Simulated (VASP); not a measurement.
# Li16HF15 in VASP: single point with PBEsol

Aim: the single point of Li16HF15 with PBEsol.

Program: VASP 6.6.1. These are calculated values, not measurements. Logs are shortened: lines on timing, memory, paths and dates and some standing lists are left out, and cuts for length are marked.

### 1 The cell of the first run

The typed cell holds 64 atoms: a = 8.016 Å, b = 8.016 Å, c = 8.016 Å, α = 90.00°, β = 90.00°, γ = 90.00°.

### 2 Single point, PBEsol

INCAR reads:

```
PREC     = Accurate       # precision mode
ENCUT    = 520            # plane-wave cutoff, eV
EDIFF    = 1E-7           # SCF threshold, eV
ISMEAR   = -1             # smearing method
SIGMA    = 0.05           # smearing width, eV
LREAL    = Auto         
LASPH    = True           # aspherical terms in the spheres
NELM     = 60             # most SCF steps
ALGO     = Normal         # electronic algorithm
ISIF     = 2              # what is computed and relaxed
LWAVE    = False          # write WAVECAR
LCHARG   = False          # write CHGCAR
GGA      = PS             # functional
ISYM     = 0            
NBANDS   = 192            # bands
```

KPOINTS reads:

```
Automatic mesh
0
Gamma
  1 1 1
  0.25 0.25 0.25
```

POSCAR reads:

```
Li16HF15
1.0
    8.0164198169      0.0000000000      0.0000000000
    0.0000000000      8.0164198169      0.0000000000
    0.0000000000      0.0000000000      8.0164198169
F H Li
30 2 32
Direct
    0.2501280000      0.0004530000      0.0000610000
    0.2501290000      0.0004810000      0.4999920000
    0.2501160000      0.5003560000      0.0000670000
    0.2501160000      0.5003310000      0.4999810000
    0.7502640000      0.0001040000      0.9998330000
    0.7500420000      0.0004640000      0.4999900000
    0.7502670000      0.5007190000      0.9998390000
    0.7500450000      0.5003490000      0.4999700000
    0.0002090000      0.2504080000      0.9998930000
    0.0001000000      0.2504220000      0.4999700000
    0.0001700000      0.7504170000      0.9999990000
    0.0000560000      0.7504010000      0.4999240000
    0.5000150000      0.2504070000      0.5000740000
    0.5001510000      0.7504230000      0.0000260000
    0.5001370000      0.7504070000      0.5000360000
    0.0001150000      0.0004590000      0.2499150000
    0.0001180000      0.0004810000      0.7499960000
    0.0000920000      0.5003580000      0.2499140000
    0.0001060000      0.5003460000      0.7499900000
    0.4999510000      0.0000850000      0.2501400000
    0.5001950000      0.0004630000      0.7500090000
    0.4999660000      0.5007280000      0.2501460000
    0.5001980000      0.5003550000      0.7500030000
    0.2500220000      0.2504110000      0.2500940000
    0.2501380000      0.2504050000      0.7500120000
    0.2500640000      0.7504090000      0.2499730000
    0.2501860000      0.7504210000      0.7500460000
    0.7502150000      0.2504140000      0.7499100000
    0.7500740000      0.7504140000      0.2499420000
    0.7500990000      0.7504090000      0.7499460000
    0.5007860000      0.2503980000      0.0006710000
    0.7494250000      0.2504120000      0.2493220000
    0.9999410000      0.0004130000      0.0002010000
    0.9998550000      0.0005500000      0.4997190000
    0.9998840000      0.5004260000      0.0001630000
    0.9998920000      0.5002770000      0.4997590000
    0.5004840000      0.9998030000      0.0003760000
    0.5003290000      0.0004290000      0.4998170000
    0.5005190000      0.5010470000      0.0004050000
    0.5002550000      0.5004160000      0.4997730000
    0.2490860000      0.2504010000      0.9999130000
    0.2499550000      0.2503810000      0.5001360000
    0.2500630000      0.7504390000      0.9999680000
    0.2500490000      0.7504390000      0.5000500000
    0.7512140000      0.2504140000      0.9988950000
    0.7502170000      0.2504080000      0.5010280000
    0.7502680000      0.7504100000      0.9998000000
    0.7501340000      0.7504000000      0.5000780000
    0.2503360000      0.0004070000      0.2497910000
    0.2503640000      0.0005550000      0.7502440000
    0.2502700000      0.5004040000      0.2497880000
    0.2503570000      0.5002740000      0.7502520000
    0.7496970000      0.9997690000      0.2495640000
    0.7499380000      0.0004230000      0.7502270000
    0.7497430000      0.5010190000      0.2496380000
    0.7499130000      0.5004110000      0.7501370000
    0.0011420000      0.2504250000      0.2500910000
    0.0002760000      0.2504110000      0.7498490000
    0.0001580000      0.7503850000      0.2500260000
    0.0002090000      0.7504230000      0.7499220000
    0.4990080000      0.2503920000      0.2510920000
    0.5000040000      0.2504020000      0.7489630000
    0.4999670000      0.7504080000      0.2501610000
    0.5000630000      0.7504340000      0.7499310000
```

Potentials or basis: VASP PAW PBE potentials, release 64 (F, H, Li_sv).

Command:

```
$ cat potpaw_PBE.64/F/POTCAR potpaw_PBE.64/H/POTCAR potpaw_PBE.64/Li_sv/POTCAR > POTCAR
$ mpirun -np 1 vasp_std > vasp.out
```

OUTCAR:

```text
PREC = Accurate
   ENCUT = 520
   EDIFF = 1E-7
   ISMEAR = -1
   LREAL = Auto
   LASPH = True
   NELM = 60
   ISIF = 2
   GGA = PS
   ISYM = 0

 ion  position               nearest neighbor table
   1  0.250  0.000  0.000-  49 2.00  50 2.00  41 2.00  43 2.00  33 2.01  37 2.01
   2  0.250  0.000  0.500-  42 2.00  44 2.00  38 2.01  49 2.01  50 2.01  34 2.01
   3  0.250  0.500  0.000-  51 2.00  52 2.00  41 2.00  43 2.00  35 2.01  39 2.01
   4  0.250  0.500  0.500-  42 2.00  44 2.00  40 2.01  51 2.01  36 2.01  52 2.01
   5  0.750  0.000  1.000-  54 2.00  33 2.00  47 2.00  53 2.00  37 2.00  45 2.01
   6  0.750  0.000  0.500-  38 2.00  34 2.00  46 2.00  48 2.00  54 2.01  53 2.01
[... 22 lines left out ...]
  29  0.750  0.750  0.250-  53 2.00  55 2.00  59 2.00  63 2.00  48 2.01  47 2.01
  30  0.750  0.750  0.750-  47 2.00  48 2.00  56 2.00  54 2.00  64 2.00  60 2.00
  31  0.501  0.250  0.001-
  32  0.749  0.250  0.249-
  33  1.000  0.000  0.000-   5 2.00  16 2.00   9 2.00  11 2.00   1 2.01  17 2.01
  34  1.000  0.001  0.500-  16 2.00   6 2.00  10 2.00  12 2.01   2 2.01  17 2.01
  35  1.000  0.500  0.000-   7 2.00  18 2.00  11 2.00   9 2.00  19 2.01   3 2.01
  36  1.000  0.500  0.500-  18 2.00   8 2.00  10 2.00  12 2.01   4 2.01  19 2.01
  37  0.500  1.000  0.000-  14 2.00  20 2.00   5 2.00   1 2.01  21 2.01
  38  0.500  0.000  0.500-  20 2.00   6 2.00  13 2.00  15 2.00  21 2.01   2 2.01
  39  0.501  0.501  0.000-  14 2.00  22 2.00   7 2.00  23 2.01   3 2.01
  40  0.500  0.500  0.500-  22 2.00   8 2.00  15 2.00  13 2.00   4 2.01  23 2.01
  41  0.249  0.250  1.000-   9 2.00  25 2.00   1 2.00   3 2.00  24 2.01
  42  0.250  0.250  0.500-  10 2.00  25 2.00   2 2.00   4 2.00  24 2.00  13 2.00
  43  0.250  0.750  1.000-  11 2.00  27 2.00  26 2.00   1 2.00   3 2.00  14 2.00
  44  0.250  0.750  0.500-  12 2.00  27 2.00   2 2.00  26 2.00  15 2.00   4 2.00
  45  0.751  0.250  0.999-  28 2.00   9 2.00   7 2.01   5 2.01
  46  0.750  0.250  0.501-  28 2.00  10 2.00   8 2.00   6 2.00  13 2.01
  47  0.750  0.750  1.000-   7 2.00   5 2.00  30 2.00  11 2.00  14 2.01  29 2.01
  48  0.750  0.750  0.500-  30 2.00  12 2.00  15 2.00   8 2.00   6 2.00  29 2.01
  49  0.250  0.000  0.250-  20 2.00   1 2.00  26 2.00  24 2.00   2 2.01  16 2.01
  50  0.250  0.001  0.750-   1 2.00  21 2.00  25 2.00  27 2.01  17 2.01   2 2.01
  51  0.250  0.500  0.250-  22 2.00   3 2.00  24 2.00  26 2.00  18 2.01   4 2.01
  52  0.250  0.500  0.750-   3 2.00  23 2.00  25 2.00  27 2.01  19 2.01   4 2.01
  53  0.750  1.000  0.250-  29 2.00   5 2.00  20 2.00  16 2.01   6 2.01
  54  0.750  0.000  0.750-   5 2.00  21 2.00  28 2.00  30 2.00  17 2.01   6 2.01
  55  0.750  0.501  0.250-  29 2.00  22 2.00   7 2.00   8 2.01  18 2.01
  56  0.750  0.500  0.750-   7 2.00  23 2.00  28 2.00  30 2.00   8 2.01  19 2.01
  57  0.001  0.250  0.250-  24 2.00  10 2.00  18 2.00  16 2.00   9 2.01
  58  0.000  0.250  0.750-  25 2.00  10 2.00  17 2.00  19 2.00   9 2.00  28 2.00
  59  0.000  0.750  0.250-  12 2.00  26 2.00  11 2.00  18 2.00  16 2.00  29 2.00
  60  0.000  0.750  0.750-  27 2.00  12 2.00  17 2.00  11 2.00  19 2.00  30 2.00
  61  0.499  0.250  0.251-  13 2.00  24 2.00  20 2.01  22 2.01
  62  0.500  0.250  0.749-  13 2.00  25 2.00  21 2.00  23 2.00  28 2.01
  63  0.500  0.750  0.250-  20 2.00  22 2.00  15 2.00  26 2.00  29 2.00  14 2.01
  64  0.500  0.750  0.750-  27 2.00  15 2.00  21 2.00  30 2.00  23 2.00  14 2.00

[... 218 lines left out ...]
   IMIX   =      4    mixing-type and parameters
     AMIX     =   0.40;   BMIX     =  1.00
     AMIX_MAG =   1.60;   BMIX_MAG =  1.00
  volume/ion in A,a.u.               =       8.05        54.32
  Fermi-wavevector in a.u.,A,eV,Ry     =   1.379149  2.606214 25.878999  1.902053
  Thomas-Fermi vector in A             =   2.504145
   LORBIT       =      0    0 simple, 1 ext, 2 COOP (PROOUT), +10 PAW based schemes
   GGA     = PS    functional components
   LHFCALC =     F    Hartree Fock is set to
   AEXX    =    0.0000 exact exchange contribution
   IVDW    =     0    specifies the selected vdW correction
   LEPSILON=     F    determine dielectric tensor
   LRPA    =     F    only Hartree local field effects (RPA)
 non-spin polarized calculation
  energy-cutoff  :      520.00
  volume of cell :      515.16
 maximum number of plane-waves:     13823
   NGX = 29   NGY = 29   NGZ = 29

 number of electron     307.9999254 magnetization

 Free energy of the ion-electron system (eV)
  ---------------------------------------------------
  ext. energy  EPLUGINS =         0.00000000
  ---------------------------------------------------
  free energy    TOTEN  =      -307.56230642 eV

  energy without entropy =     -307.56230642  energy(sigma->0) =     -307.56230642

 E-fermi :   2.6531     XC(G=0): -10.1714

 val. band max:        1.2902307050   @ k =  -0.2500  -0.2500   0.2500
 cond. band min:       8.2244650349   @ k =  -0.2500  -0.2500   0.2500
 fundamental gap:      6.9342343299
 Fermi energy:         2.6530876084

 k-point     1 :       0.2500    0.2500    0.2500
  band No.  band energies     occupation
      1     -41.3470      2.00000
      2     -41.3289      2.00000
      3     -41.3272      2.00000
      4     -41.3198      2.00000
      5     -41.3120      2.00000
      6     -41.3110      2.00000
[... 665 lines left out ...]
    165      10.1274      0.00000
    166      10.1688      0.00000
 [bands above 166 left out]

------------------------ aborting loop because EDIFF is reached ----------------------------------------

  FORCE on cell =-STRESS in cart. coord.  units (eV):
  Direction    XX          YY          ZZ          XY          YZ          ZX
  --------------------------------------------------------------------------------------
  -------------------------------------------------------------------------------------
  Total       -0.9646901     -0.9446683     -0.9658429     -0.0017896      0.0002178     -0.0498026
  in kB       -3.0002472     -2.9379781     -3.0038327     -0.0055656      0.0006775     -0.1548893
  external PRESSURE =      -2.9806860 kB  Pullay stress =       0.0000000 kB

 VOLUME and BASIS-vectors are now :
 -----------------------------------------------------------------------------
  energy-cutoff  :      520.00
  volume of cell :      515.16
      direct lattice vectors                 reciprocal lattice vectors
     8.016419817  0.000000000  0.000000000     0.124743966  0.000000000  0.000000000
     0.000000000  8.016419817  0.000000000     0.000000000  0.124743966  0.000000000
     0.000000000  0.000000000  8.016419817     0.000000000  0.000000000  0.124743966

 POSITION                                       TOTAL-FORCE (eV/Angst)
 -----------------------------------------------------------------------------------
      2.00513      0.00363      0.00049         0.001566      0.001483      0.000865
      2.00514      0.00386      4.00815         0.000171      0.000528     -0.000484
      2.00503      4.01106      0.00054         0.001540     -0.001569      0.000590
      2.00503      4.01086      4.00806         0.000099     -0.000877     -0.000125
      6.01443      0.00083      8.01508        -0.001028      0.000369      0.001264
      6.01265      0.00372      4.00813        -0.000738      0.000867     -0.001779
[... 56 lines left out ...]
      4.00795      6.01559      2.00540        -0.001067      0.000188      0.000857
      4.00871      6.01579      6.01176         0.000100     -0.000242     -0.000239
 -----------------------------------------------------------------------------------
    total drift:                                0.042695      0.159101     -0.002383

  FREE ENERGIE OF THE ION-ELECTRON SYSTEM (eV)
  ---------------------------------------------------
  free  energy   TOTEN  =      -307.5623064151 eV

  energy  without entropy=     -307.5623064150  energy(sigma->0) =     -307.56230642
```

Run time: 11 min. Hardware: 1 thread of Intel Xeon Platinum 8375C at 2.90GHz (Ice Lake), shared host; peak memory 0.62 GiB.

What came out:

- Free energy: -307.5623 eV
- Largest force: 0.004 eV/Å
- Band gap on the k mesh: 6.93 eV

Forces in eV/Å, atoms in the order of the input:
```
F    0.002  0.001  0.001
F    0.000  0.001  0.000
F    0.002 -0.002  0.001
F    0.000 -0.001  0.000
F   -0.001  0.000  0.001
F   -0.001  0.001 -0.002
F    0.000  0.001  0.001
F   -0.001 -0.001 -0.001
F    0.000  0.000  0.001
F   -0.001 -0.001 -0.001
F    0.000  0.000  0.000
F    0.000  0.000  0.000
F    0.001 -0.001  0.000
F    0.000 -0.001  0.000
F    0.000  0.000  0.000
F   -0.002  0.001 -0.001
F    0.000  0.001  0.000
F   -0.001 -0.002 -0.001
F    0.000 -0.001  0.000
F    0.001  0.001 -0.001
F    0.000  0.001  0.001
F    0.000  0.000 -0.001
F    0.000 -0.002  0.001
F    0.000 -0.001 -0.001
F    0.001  0.000  0.001
F    0.000  0.000  0.000
F    0.000  0.000  0.000
F   -0.001  0.000  0.000
F    0.000 -0.001  0.000
F    0.000  0.000  0.000
H   -0.001 -0.002  0.000
H    0.000 -0.003  0.000
Li  -0.001  0.001  0.001
Li  -0.002  0.001 -0.002
Li  -0.001  0.000  0.001
Li  -0.002 -0.001 -0.002
Li   0.002  0.001  0.002
Li   0.002  0.001 -0.001
Li   0.002 -0.001  0.002
Li   0.002  0.000 -0.001
Li   0.000  0.001 -0.002
Li  -0.001  0.001  0.002
Li   0.000  0.000  0.000
Li  -0.001  0.000  0.001
Li  -0.001  0.001  0.001
Li   0.001  0.001  0.000
Li   0.001  0.000 -0.001
Li   0.001  0.001  0.000
Li   0.001  0.001 -0.001
Li   0.002  0.001  0.002
Li   0.002  0.000 -0.001
Li   0.002 -0.001  0.002
Li  -0.001  0.001 -0.002
Li  -0.001  0.001  0.001
Li  -0.003 -0.001 -0.003
Li  -0.001  0.000  0.002
Li   0.000  0.000  0.001
Li   0.002  0.000 -0.002
Li   0.000  0.001  0.000
Li   0.001  0.000 -0.001
Li   0.000  0.001  0.000
Li  -0.001  0.001  0.000
Li  -0.001  0.000  0.001
Li   0.000  0.000  0.000
```

Levels at points of the mesh, in eV from the valence-band top:
```
           k point  band 152  band 153  band 154  band 155  band 156  band 157
(0.25, 0.25, 0.25)     -2.55     -0.61     -0.03      7.08      7.46      7.55
```

Caveat: the cutoff is under 1.25 times the usual one of these potentials, so pressure, stress and relaxed cells hold a basis-set (Pulay) error; the PAW data sets were made with another functional, which shifts forces and pressure a little; a shifted mesh leaves out Γ, where band edges can lie.
